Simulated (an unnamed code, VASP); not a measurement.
# Cross-check of NbB2 (NbB2 strained to the junction's net) between VASP and the unnamed code

Wanted: the spread between two codes on one cell, functional and k mesh. The structure shown is the end of the unnamed-code relaxation below.

Main program and level: unnamed code; plane waves, with VASP 6.6.1 beside it; PBE.

**1. The structure**

The structure is hexagonal, space group P6/mmm (No. 191). The conventional cell has a = 3.114 Å, b = 3.114 Å, c = 3.326 Å, α = 90.00°, β = 90.00°, γ = 120.00°. Nearest to Nb lie 12 B at 2.45 Å. B has 3 B at 1.80 Å and 6 Nb at 2.45 Å nearest. Farther neighbours are not listed.

**2. The unnamed code: relaxation, PBE**

The unnamed code runs on its default PAW (the set named soft_2) files.

This run makes the geometry at which the two programs are then compared.

input.yaml reads:

```yaml
crystal:
  lattice:
    - [3.114, 0.0, 0.0]
    - [-1.557, 2.6968031074, 0.0]
    - [0.0, 0.0, 3.3170109325]
  atoms:
    - { symbol: Nb, position: [0.0, 0.0, 0.0] }
    - { symbol: B, position: [0.3333333333, 0.6666666667, 0.5] }
    - { symbol: B, position: [0.6666666667, 0.3333333333, 0.5] }
kpoints:
  mp_grid: { grid: [12, 12, 9] }
scf:
  occupations: { method: fermi_dirac, width: 0.1 }
  max_iter: 150
hamiltonian:
  xc: pbe
relax:
  f_tol: 0.01
  max_steps: 40
  cell: { fix: [a, b, angles] }
```

Launch:

```bash
$ dft run input.yaml --threads 4 --pin off --max-ram 16384MiB --backend cpu --events-out ev --progress --plain --runs-dir out
```

Numbers of over 12 decimals in the logs are rounded to 6 here.

The program printed:

```text
Engine: dft, aarch64-unknown-linux-gnu
Pseudopotentials: kind: paw
Pseudopotential: Nb, paw, valence charge 13, recommended cutoff 420 eV (normal), Nb.paw
Pseudopotential: B, paw, valence charge 3, recommended cutoff 420 eV (normal), B.paw
Functional definition: PBE
  parameter kappa = 0.804
  parameter beta = 0.066725
  exchange = pbe_x(kappa = kappa, mu = beta*pi^2/3)
  correlation = pbe_c(beta = beta)
Crystal: 3 atoms, lattice volume = 27.856 Å³
Basis set: ecut = 420 eV, 551 PW (Γ), exchange–correlation on 48×48×48 points (8 copies of the dense FFT grid, shifted against one another)
Bands: 14, of which v1, the nominal top of the filled ones, is band 10 counted from 1 (9 counted from 0)
Symmetry: 24 space group operations
Space group: P6/mmm (ITA 191), of the structure as read, at distance tolerance 3.0e-5 Å
k-points: 95 of 1296
Non-local potential: Nb, projectors of the file, l = 0: 3, l = 1: 2, l = 2: 2, l = 3: 1
Non-local potential: B, projectors of the file, l = 0: 2, l = 1: 2, l = 2: 1
PAW form: soft (Blöchl's): semilocal exchange-correlation on the pseudo side does not see the compensation charge
PAW one-centre angular grid: Nb, 590 points (default); XC on 64 Gauss nodes
PAW one-centre angular grid: B, 110 points (default); XC on 64 Gauss nodes
Initial density: superposition of atomic densities (neutral atoms: chi_scale 0, normalization atom), corrected by the library's trained network
Initial wavefunctions: pseudopotential atomic-orbital guess
Functional: x = pbe(κ = 0.804, μ = 0.219515), c = pbe(β = 0.066725)
SCF iter   1: F=—  HF=-4866.323823 eV  |F-HF|=—  |Δ(HF+E_count)|=         —  Δρ=1.38e-3  dr2=2.84e-4  ethr=1.77e-3  ⟨swp⟩=5.1  Hψ=7082  notcnv=0
preconditioner: auto → none  [metal: Δε(μ)=0.024 eV  Ē_g=9.294 eV  σ=0.100 eV  W_gap=0.06  n_scr=8 (ndim 8)  ℏωp=23.3 eV  f_vac=0.000  D(μ)=1.07/eV (n_scr^D=8)  sad-step TF]
SCF iter   2: F=—  HF=-4866.323595 eV  |F-HF|=—  |Δ(HF+E_count)|=   2.28e-4  Δρ=8.06e-4  dr2=1.26e-4  ethr=1.50e-6  ⟨swp⟩=1.9  Hψ=2432  notcnv=0
SCF iter   3: F=—  HF=-4866.323604 eV  |F-HF|=—  |Δ(HF+E_count)|=   9.03e-6  Δρ=2.65e-4  dr2=1.17e-5  ethr=6.62e-7  ⟨swp⟩=2.0  Hψ=2145  notcnv=0
SCF iter   4: F=—  HF=-4866.323600 eV  |F-HF|=—  |Δ(HF+E_count)|=   4.24e-6  Δρ=8.81e-5  dr2=1.03e-6  ethr=6.18e-8  ⟨swp⟩=2.1  Hψ=2146  notcnv=0
SCF iter   5: F=—  HF=-4866.323600 eV  |F-HF|=—  |Δ(HF+E_count)|=   3.55e-7  Δρ=2.68e-5  dr2=1.19e-7  ethr=5.43e-9  ⟨swp⟩=2.0  Hψ=2239  notcnv=0
SCF iter   6: F=-4866.323600 eV  HF=-4866.323600 eV  |F-HF|=6.10e-9  |Δ(HF+E_count)|=   5.07e-8  Δρ=8.13e-6  dr2=8.80e-9  ethr=5.26e-10  ⟨swp⟩=4.0  Hψ=3892  notcnv=0
SCF 1 converged in 6 iterations: F = -4866.323600 eV  dr2 = 8.80e-9
  greatest PAW one-centre occupation: 0.998 electrons in one spin orbital (limit 2), on the Nb atom at site 0 (counted from 0), in its partial waves of l = 0
relax step   1: F+E_penalty+E_count = -4866.32359963 eV  Δ(F+E_penalty+E_count) = +0.000e0 eV  max|allowed force component| = 2.714e-16 eV/Å  Δτ_max = 0.0000 Å  P = -0.086 GPa  Ω = 27.856 Å³  fix = [a, b, alpha, beta, gamma]  reactions: a -0.740, b -0.740 GPa  (6 SCF iters, dr2 threshold 1.00e-7 eV, accepted)
[...]
relax step   2: F+E_penalty+E_count = -4866.32373395 eV  Δ(F+E_penalty+E_count) = -1.343e-4 eV  max|allowed force component| = 1.789e-16 eV/Å  Δτ_max = 0.0000 Å  P = -1.075 GPa  Ω = 27.958 Å³  energy of the carried Pulay correction = -1.279e-4 eV  fix = [a, b, alpha, beta, gamma]  reactions: a -1.413, b -1.413 GPa  (6 SCF iters, dr2 threshold 3.00e-7 eV, accepted)
[...]
relax step   3: F+E_penalty+E_count = -4866.32379700 eV  Δ(F+E_penalty+E_count) = -6.305e-5 eV  max|allowed force component| = 2.529e-16 eV/Å  Δτ_max = 0.0000 Å  P = -0.834 GPa  Ω = 27.933 Å³  energy of the carried Pulay correction = -9.647e-5 eV  fix = [a, b, alpha, beta, gamma]  reactions: a -1.249, b -1.249 GPa  (6 SCF iters, dr2 threshold 3.00e-7 eV, accepted)
[...]
relax step   4: F+E_penalty+E_count = -4866.32389850 eV  Δ(F+E_penalty+E_count) = -1.015e-4 eV  max|allowed force component| = 2.961e-16 eV/Å  Δτ_max = 0.0000 Å  P = -0.829 GPa  Ω = 27.933 Å³  fix = [a, b, alpha, beta, gamma]  reactions: a -1.246, b -1.246 GPa  stress off target by 5.46e-3 GPa on what of the cell is left free  SCF on the basis re-selected at this cell (its energy is not comparable with the rows above)  (7 SCF iters)
basis re-selected at this cell: Δ(F+E_penalty+E_count) = -1.015e-4 eV, ΔP = +0.005 GPa vs the last step (what re-selecting the basis moved, of the pressure what is left beyond the Pulay correction that the steps carried, after the strain that the cell walked since its last selection, with what the two solves' SCF thresholds leave and, on support functions, any second-order correction that the steps lacked; it is no m [...]
SCF converged after 7 iterations
Free energy (F): -4866.323898 eV
Harris-Foulkes:  -4866.323898 eV  (|F-HF|=2.73e-12)
Internal energy: -4866.290062 eV  (E = F + TS)
E sigma→0 (E₀):  -4866.306980 eV
Entropy (-TS):   -0.033837 eV (-11.279 meV/atom)
Fermi energy:    18.285099 eV
--- Per-component energies (eV) ---
  E_band       = -22.282949
  E_kinetic    = 496.673455
  E_local      = -713.421483  (includes V_loc(G=0)·N_el)
  E_nonlocal   = 140.479797
  E_hartree    = 229.549463
  E_xc         = -242.382891
  E_vxc        = -292.776669  (∫ρ·V_xc dr)
  E_paw        = -3230.276917  (= ΣΔE_a)
  E_vpaw       = -112.336977  (= ΣTr[D̂ρ^β])
  E_aug_tail   = 0.000003  (compensation charges beyond the density's cutoff)
  E_ewald      = -1546.911488
  E_smearing   = -0.033837  (= −TS)
  E_closure    = 0.000000  (closes the sum)
  Σ components = -4866.323898   (vs F -4866.323898, Δ=0.00e0)
--- Forces (eV/Å), atoms counted from 1 ---
  atom   1  Nb     0.00000000    -0.00000000     0.00000000
  atom   2  B     -0.00000000    -0.00000000    -0.00000000
  atom   3  B      0.00000000     0.00000000     0.00000000
  max |Σ_I F_I| component: 3.70e-17 eV/Å
--- Stress (GPa, compression-positive) ---
       -1.246039       0.000000      -0.000000
        0.000000      -1.246039      -0.000000
       -0.000000      -0.000000       0.005460
  P = ⅓ Tr σ = -0.8289 GPa (-8.289 kbar)
--- Relaxed structure (3 steps of the walk, 3 accepted, 1 SCFs on fresh bases) ---
  F+E_penalty+E_count = -4866.32389850 eV   max|allowed force component| = 2.961e-16 eV/Å   (the final SCF, on the basis selected at the relaxed cell)
  cell:  # Å, volume = 27.9331 Å³
    - [3.114000, 0, 0]
    - [-1.557000, 2.696803, 0]
    - [0, 0, 3.326227]
  atoms:
    - { symbol: Nb, position: [0, 0, 0.0] }
    - { symbol: B, position: [0.333333, 0.666667, 0.5] }
    - { symbol: B, position: [0.666667, 0.333333, 0.5] }
```

Elapsed: 2.5 s, on 4 threads of Arm Neoverse V2, shared host; peak memory 0.34 GiB.

**3. VASP: single point, PBE**

The same cell, functional, mesh and smearing now go to VASP, with its own data sets.

Lines of VASP's logs that name or quote its potential files are left out.

INCAR reads:

```
PREC = Accurate
ENCUT = 520
EDIFF = 1E-7
ISMEAR = -1
SIGMA = 0.1
LREAL = F
LASPH = T
NELM = 100
ALGO = Normal
ISIF = 2
LWAVE = F
LCHARG = F
GGA = PE
NBANDS = 16
```

POSCAR reads:

```
NbB2
1.0
    3.1140000000      0.0000000000      0.0000000000
   -1.5570000000      2.6968031074      0.0000000000
    0.0000000000      0.0000000000      3.3262271109
Nb B
1 2
Direct
    0.0000000000      0.0000000000      0.0000000000
    0.3333333333      0.6666666667      0.5000000000
    0.6666666667      0.3333333333      0.5000000000
```

KPOINTS reads:

```
regular mesh
0
Gamma
  12 12 9
```

The projector-augmented-wave data sets are Nb_sv and B (PBE family, release 64).

Launch:

```bash
$ mpirun -np 1 vasp_std > vasp.out
```

The program printed:

```text
[banner, memory and clock lines left out]
POSCAR found type information on POSCAR NbB
 POSCAR found :  2 types and       3 ions
 LDA part: xc-table for (Slater+PW92), standard interpolation
 POSCAR, INCAR and KPOINTS ok, starting setup
 FFT: planning ... GRIDC
 FFT: planning ... GRID_SOFT
 FFT: planning ... GRID
 WAVECAR not read
 entering main loop
N       E                     dE             d eps       ncg     rms          rms(c)
DAV:   1     0.136671742312E+03    0.13667E+03   -0.10029E+04  3040   0.118E+03
DAV:   2    -0.233469503520E+02   -0.16002E+03   -0.15513E+03  3784   0.390E+02
DAV:   3    -0.290064342407E+02   -0.56595E+01   -0.55814E+01  4848   0.641E+01
DAV:   4    -0.291785648136E+02   -0.17213E+00   -0.17189E+00  3912   0.102E+01
DAV:   5    -0.291839555315E+02   -0.53907E-02   -0.53902E-02  4920   0.166E+00    0.116E+01
DAV:   6    -0.258194301547E+02    0.33645E+01   -0.13071E+01  4880   0.264E+01    0.276E+00
DAV:   7    -0.258446082966E+02   -0.25178E-01   -0.48705E-01  3656   0.600E+00    0.190E+00
DAV:   8    -0.258450034461E+02   -0.39515E-03   -0.54827E-02  5240   0.201E+00    0.260E-01
DAV:   9    -0.258443693269E+02    0.63412E-03   -0.68124E-03  4536   0.731E-01    0.133E-01
DAV:  10    -0.258443142371E+02    0.55090E-04   -0.52088E-04  3992   0.215E-01    0.434E-02
DAV:  11    -0.258443180317E+02   -0.37946E-05   -0.40749E-05  4296   0.677E-02    0.165E-02
DAV:  12    -0.258443179526E+02    0.79153E-07   -0.64881E-06  4880   0.199E-02    0.307E-03
DAV:  13    -0.258443179148E+02    0.37750E-07   -0.32601E-07  3696   0.541E-03
   1 F= -.25844318E+02 E0= -.25827401E+02  d E =-.338330E-01
```

Parts of OUTCAR (step 3):

```text
 ion  position               nearest neighbor table
   1  0.000  0.000  0.000-   2 2.45   3 2.45   2 2.45   3 2.45   3 2.45   3 2.45   2 2.45   2 2.45
                             3 2.45   3 2.45   2 2.45   2 2.45
   2  0.333  0.667  0.500-   3 1.80   3 1.80   3 1.80   1 2.45   1 2.45   1 2.45   1 2.45   1 2.45
                             1 2.45
   3  0.667  0.333  0.500-   2 1.80   2 1.80   2 1.80   1 2.45   1 2.45   1 2.45   1 2.45   1 2.45
                             1 2.45

----------------------------------------------------------------------------------------

  volume of cell :      27.9331

  direct lattice vectors                    reciprocal lattice vectors
     3.114000000  0.000000000  0.000000000     0.321130379  0.185404711  0.000000000
    -1.557000000  2.696803107  0.000000000     0.000000000  0.370809421  0.000000000
     0.000000000  0.000000000  3.326227111     0.000000000  0.000000000  0.300640926

 Following reciprocal coordinates:
            Coordinates               Weight
  0.000000  0.000000  0.000000      1.000000
  0.083333  0.000000  0.000000      6.000000
  0.166667  0.000000  0.000000      6.000000
  0.250000  0.000000  0.000000      6.000000
  0.333333  0.000000  0.000000      6.000000
  0.416667  0.000000  0.000000      6.000000
  0.500000  0.000000  0.000000      3.000000
  0.083333  0.083333  0.000000      6.000000
  0.166667  0.083333  0.000000     12.000000
  0.250000  0.083333  0.000000     12.000000
  0.333333  0.083333  0.000000     12.000000
  0.416667  0.083333  0.000000     12.000000
  0.166667  0.166667  0.000000      6.000000
  0.250000  0.166667  0.000000     12.000000
  0.333333  0.166667  0.000000     12.000000
  0.416667  0.166667  0.000000      6.000000
  0.250000  0.250000  0.000000      6.000000
  0.333333  0.250000  0.000000     12.000000
  0.333333  0.333333  0.000000      2.000000
  0.000000  0.000000  0.111111      2.000000
  0.083333  0.000000  0.111111     12.000000
  0.166667  0.000000  0.111111     12.000000
[...]
10      11.8081      1.99494
     11      14.3206      0.00000
     12      15.2577      0.00000
     13      15.3496      0.00000
     14      18.8508      0.00000
     15      20.0551      0.00000
     16      20.7625      0.00000

 k-point    13 :       0.1667    0.1667    0.0000
  band No.  band energies     occupation
      1     -43.3333      2.00000
      2     -19.5428      2.00000
      3     -19.4760      2.00000
      4     -19.2648      2.00000
      5      -0.2622      2.00000
      6       5.5494      2.00000
      7       7.2114      2.00000
      8       7.9129      2.00000
      9       9.5534      2.00000
     10      12.1678      1.83070
     11      12.6039      0.24249
     12      14.7128      0.00000
     13      16.5289      0.00000
     14      18.0210      0.00000
     15      19.0873      0.00000
     16      20.2214      0.00000

 k-point    14 :       0.2500    0.1667    0.0000
  band No.  band energies     occupation
      1     -43.3151      2.00000
      2     -19.6617      2.00000
      3     -19.4494      2.00000
      4     -19.3335      2.00000
      5       0.5509      2.00000
      6       4.6931      2.00000
      7       6.5114      2.00000
      8       7.7203      2.00000
      9      10.0963      2.00000
     10      11.3615      1.99994
     11      12.4158      0.95038
     12      15.3315      0.00000
     13      17.0558      0.00000
     14      18.6637      0.00000
     15      19.2829      0.00000
     16      21.3386      0.00000

 k-point    15 :       0.3333    0.1667    0.0000
  band No.  band energies     occupation
      1     -43.3017      2.00000
      2     -19.7450      2.00000
      3     -19.4298      2.00000
      4     -19.3858      2.00000
      5       1.5081      2.00000
      6       3.6865      2.00000
      7       6.0595      2.00000
      8       7.6437      2.00000
      9      10.2377      2.00000
     10      10.7668      2.00000
     11      13.0261      0.00404
     12      15.3070      0.00000
     13      16.9589      0.00000
     14      19.6733      0.00000
     15      19.9571      0.00000
     16      21.2512      0.00000

 [... further k-points ...]

------------------------ aborting loop because EDIFF is reached ----------------------------------------

  FORCE on cell =-STRESS in cart. coord.  units (eV):
  Direction    XX          YY          ZZ          XY          YZ          ZX
  --------------------------------------------------------------------------------------
  augment    21.47852    21.47853    20.83714     0.00000    -0.00000     0.00000
  -------------------------------------------------------------------------------------
  Total       -0.2688604     -0.2688604     -0.0766648      0.0000000     -0.0000000      0.0000000
  in kB      -15.4211810    -15.4211810     -4.3973055      0.0000000     -0.0000000      0.0000000
  external PRESSURE =     -11.7465558 kB  Pullay stress =       0.0000000 kB

 VOLUME and BASIS-vectors are now :
 -----------------------------------------------------------------------------
  energy-cutoff  :      520.00
  volume of cell :       27.93
      direct lattice vectors                 reciprocal lattice vectors
     3.114000000  0.000000000  0.000000000     0.321130379  0.185404711  0.000000000
    -1.557000000  2.696803107  0.000000000     0.000000000  0.370809421  0.000000000
     0.000000000  0.000000000  3.326227111     0.000000000  0.000000000  0.300640926

 POSITION                                       TOTAL-FORCE (eV/Angst)
 -----------------------------------------------------------------------------------
      0.00000      0.00000      0.00000         0.000000      0.000000      0.000000
     -0.00000      1.79787      1.66311         0.000000      0.000000     -0.000000
      1.55700      0.89893      1.66311        -0.000000      0.000000      0.000000
 -----------------------------------------------------------------------------------
    total drift:                               -0.000000      0.000000     -0.000000

  FREE ENERGIE OF THE ION-ELECTRON SYSTEM (eV)
  ---------------------------------------------------
  free  energy   TOTEN  =       -25.8443179148 eV

  energy  without entropy=      -25.8104849007  energy(sigma->0) =      -25.82740141

[... 9 further parts left out ...]
```

The run ends at a pressure of -1.17 GPa.

**4. Comparison**

Known differences besides the potentials themselves: the cutoff is 420 eV in the unnamed code and 520 eV in VASP; the unnamed code's pressure holds a Pulay correction, VASP's none. Total energies have different zeros and are not compared.

Both answers:

```csv
quantity,unnamed code,VASP,difference
pressure (GPa),-0.83,-1.17,+0.35
```

**5. What came out**

```yaml
difference_in_pressure_single_point_pbe: 0.35 GPa
```

What this shows: The difference in pressure is 0.35 GPa (single point, PBE), within the 1 GPa picked in this series as the mark of a large difference. 1 further pair of this series is not shown here. How closely two codes agree says nothing of how well the functional describes the real material.

[Lines on the potential files, build, host, timing and source positions are cut from VASP's logs without a mark.]

[Logs are printed without paths, hosts, clocks, repeated set-up lines and the standing remarks that a program may print on its own settings, such as how far it seeks lower states.]

[Hosts, paths, dates, database ids (printed as entryN), source tags and the programs' standing remarks are cut or masked in the printed files.]

[VASP runs that did not converge can be left out without a line of their own.]
